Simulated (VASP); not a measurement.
Calculation: PBEsol GGA, VASP's PBE PAW potentials (set 64) (plane waves; VASP 6.6.1).

The input files of a VASP run:

**KPOINTS**
```
Automatic mesh
0
Gamma
11 11 6
0 0 0
```

### INCAR
```
ALGO = Normal
EDIFF = 1E-7
ENCUT = 520
GGA = PS
ISIF = 2
ISMEAR = -5
LASPH = T
LCHARG = T
LEFG = T
LMAXMIX = 4
LORBIT = 11
LREAL = F
LWAVE = F
NEDOS = 601
NELM = 100
PREC = Accurate
SYSTEM = LiTiSe2
```

File POSCAR:
```
LiTiSe2
1
    3.5607929135     0.0000000000    -0.0000000000
   -1.7803964568     3.0837373769     0.0000000000
   -0.0000000000     0.0000000000     6.4436478162
Li Ti Se
1 1 2
Direct
  0.0000000000   0.0000000000   0.5000000000
  0.0000000000   1.0000000000   1.0000000000
  0.3333330000   0.6666670000   0.2403587111
  0.6666670000   0.3333330000   0.7596412889
```

POTCAR, in this order: Li_sv Ti_sv Se (PBE.64 set). Program: vasp_std.

The resulting files:

### OUTCAR
```
 ion  position               nearest neighbor table
   1  0.000  0.000  0.500-   3 2.65   4 2.65   4 2.65   3 2.65   4 2.65   3 2.65
   2  0.000  0.000  0.000-   3 2.57   4 2.57   4 2.57   3 2.57   4 2.57   3 2.57
   3  0.333  0.667  0.240-   2 2.57   2 2.57   2 2.57   1 2.65   1 2.65   1 2.65
   4  0.667  0.333  0.760-   2 2.57   2 2.57   2 2.57   1 2.65   1 2.65   1 2.65
  LATTYP: Found a hexagonal cell.
 ALAT       =     3.5607929135
 C/A-ratio  =     1.8096103797
 Subroutine PRICEL returns:
 Original cell was already a primitive cell.
 Subroutine GETGRP returns: Found 12 space group operations
The static configuration has the point symmetry D_3d.
The dynamic configuration has the point symmetry D_3d.
 Subroutine INISYM returns: Found 12 space group operations
 Subroutine IBZKPT returns following result:
 Found     84 irreducible k-points:

 Following reciprocal coordinates:
            Coordinates               Weight
  0.000000  0.000000  0.000000      1.000000
  0.090909  0.000000  0.000000      6.000000
  0.181818 -0.000000  0.000000      6.000000
  0.272727 -0.000000  0.000000      6.000000
  0.363636 -0.000000  0.000000      6.000000
  0.454545  0.000000  0.000000      6.000000
  0.090909  0.090909  0.000000      6.000000
  0.181818  0.090909  0.000000     12.000000
  0.272727  0.090909  0.000000     12.000000
  0.363636  0.090909  0.000000     12.000000
  0.454545  0.090909  0.000000      6.000000
  0.181818  0.181818  0.000000      6.000000
  0.272727  0.181818  0.000000     12.000000
  0.363636  0.181818  0.000000     12.000000
  0.272727  0.272727  0.000000      6.000000
  0.363636  0.272727  0.000000      6.000000
  0.000000  0.000000  0.166667      2.000000
  0.090909  0.000000  0.166667      6.000000
  0.000000  0.090909  0.166667      6.000000
  0.181818 -0.000000  0.166667      6.000000
  0.000000  0.181818  0.166667      6.000000
  0.272727 -0.000000  0.166667      6.000000
  0.000000  0.272727  0.166667      6.000000
  0.363636 -0.000000  0.166667      6.000000
  0.000000  0.363636  0.166667      6.000000
  0.454545  0.000000  0.166667      6.000000
  0.000000  0.454545  0.166667      6.000000
  0.090909  0.090909  0.166667     12.000000
  0.181818  0.090909  0.166667     12.000000
 -0.090909  0.272727  0.166667     12.000000
  0.272727  0.090909  0.166667     12.000000
 -0.090909  0.363636  0.166667     12.000000
  0.363636  0.090909  0.166667     12.000000
 -0.090909  0.454545  0.166667     12.000000
  0.454545  0.090909  0.166667     12.000000
  0.181818  0.181818  0.166667     12.000000
  0.272727  0.181818  0.166667     12.000000
 -0.181818  0.454545  0.166667     12.000000
  0.363636  0.181818  0.166667     12.000000
 -0.181818 -0.454545  0.166667     12.000000
   k-points           NKPTS =     84   k-points in BZ     NKDIM =     84   number of bands    NBANDS=     17
   number of dos      NEDOS =    601   number of ions     NIONS =      4
   total plane-waves  NPLWV =  37632
   dimension x,y,z NGX =    28 NGY =   28 NGZ =   48
   dimension x,y,z NGXF=    56 NGYF=   56 NGZF=   96
   ions per type =               1   1   2
   PREC   = accura    normal or accurate (medium, high low for compatibility)
   ISTART =      0    job   : 0-new  1-cont  2-samecut
   ICHARG =      2    charge: 1-file 2-atom 10-const
   ISPIN  =      1    spin polarized calculation?
   LNONCOLLINEAR =      F non collinear calculations
   LSORBIT =      F    spin-orbit coupling
   INIWAV =      1    electr: 0-lowe 1-rand  2-diag
   ENCUT  =  520.0 eV  38.22 Ry    6.18 a.u.   6.62  6.62 11.98*2*pi/ulx,y,z
   NELM   =    100;   NELMIN=  2; NELMDL= -5     # of ELM steps
   EDIFF  = 0.1E-06   stopping-criterion for ELM
...
```

**OSZICAR**
```
       N       E                     dE             d eps       ncg     rms          rms(c)
DAV:   1     0.226890826832E+03    0.22689E+03   -0.12686E+04  2856   0.157E+03
DAV:   2     0.841538341364E+00   -0.22605E+03   -0.22344E+03  3090   0.405E+02
DAV:   3    -0.247287037042E+02   -0.25570E+02   -0.25228E+02  4911   0.113E+02
DAV:   4    -0.258352776986E+02   -0.11066E+01   -0.11046E+01  3988   0.227E+01
DAV:   5    -0.258926965249E+02   -0.57419E-01   -0.57384E-01  4717   0.405E+00    0.119E+01
DAV:   6    -0.237005353888E+02    0.21922E+01   -0.30589E+01  3679   0.435E+01    0.689E+00
DAV:   7    -0.231997218875E+02    0.50081E+00   -0.10343E+01  3707   0.243E+01    0.367E+00
DAV:   8    -0.231432829253E+02    0.56439E-01   -0.21198E+00  3621   0.116E+01    0.195E+00
DAV:   9    -0.230746725919E+02    0.68610E-01   -0.59874E-01  3584   0.630E+00    0.239E-01
DAV:  10    -0.230765020294E+02   -0.18294E-02   -0.15138E-02  3436   0.949E-01    0.205E-01
DAV:  11    -0.230764030088E+02    0.99021E-04   -0.16049E-02  4298   0.923E-01    0.179E-01
DAV:  12    -0.230759005748E+02    0.50243E-03   -0.47147E-03  3787   0.540E-01    0.260E-02
DAV:  13    -0.230759026366E+02   -0.20618E-05   -0.17537E-04  3618   0.118E-01    0.137E-02
DAV:  14    -0.230759000007E+02    0.26359E-05   -0.23359E-05  4075   0.379E-02    0.190E-03
DAV:  15    -0.230759001919E+02   -0.19119E-06   -0.83793E-07  3545   0.858E-03    0.187E-03
DAV:  16    -0.230759000071E+02    0.18483E-06   -0.45690E-07  2867   0.535E-03    0.327E-04
DAV:  17    -0.230759000360E+02   -0.28919E-07   -0.25166E-08  1658   0.138E-03
   1 F= -.23075900E+02 E0= -.23075900E+02  d E =0.000000E+00
```

**OUTCAR**
```
------------------------ aborting loop because EDIFF is reached ----------------------------------------
  FORCE on cell =-STRESS in cart. coord.  units (eV):
  Direction    XX          YY          ZZ          XY          YZ          ZX
  --------------------------------------------------------------------------------------
  Total       -0.0037105     -0.0037105      0.0126375      0.0000000      0.0000000     -0.0000000
  in kB       -0.0840212     -0.0840212      0.2861654      0.0000000      0.0000000     -0.0000000
  external PRESSURE =       0.0393743 kB  Pullay stress =       0.0000000 kB
  volume of cell :       70.75
      direct lattice vectors                 reciprocal lattice vectors
     3.560792913  0.000000000  0.000000000     0.280836326  0.162140915  0.000000000
    -1.780396457  3.083737377  0.000000000     0.000000000  0.324281830  0.000000000
     0.000000000  0.000000000  6.443647816     0.000000000  0.000000000  0.155191598
  FREE ENERGIE OF THE ION-ELECTRON SYSTEM (eV)
  ---------------------------------------------------
  free  energy   TOTEN  =       -23.0759000360 eV

  energy  without entropy=      -23.0759000360  energy(sigma->0) =      -23.07590004

 total charge

# of ion       s       p       d       tot
------------------------------------------
    1        2.014   0.056   0.000   2.070
    2        2.165   6.137   1.899  10.201
    3        1.445   2.445   0.036   3.927
    4        1.445   2.445   0.036   3.927
--------------------------------------------------
tot          7.070  11.084   1.971  20.126
```
(Selected blocks of OUTCAR.)

For a metal the tetrahedron method with Blöchl corrections gives inexact stress and forces.

The structure comes from a computed database's LiTiSe2 entry (P-3m1); how it stands against other phases isn't given here. It was relaxed first, which changed the volume by -6 %. The electron count is odd and the run is not spin-polarised, which forces a metal.
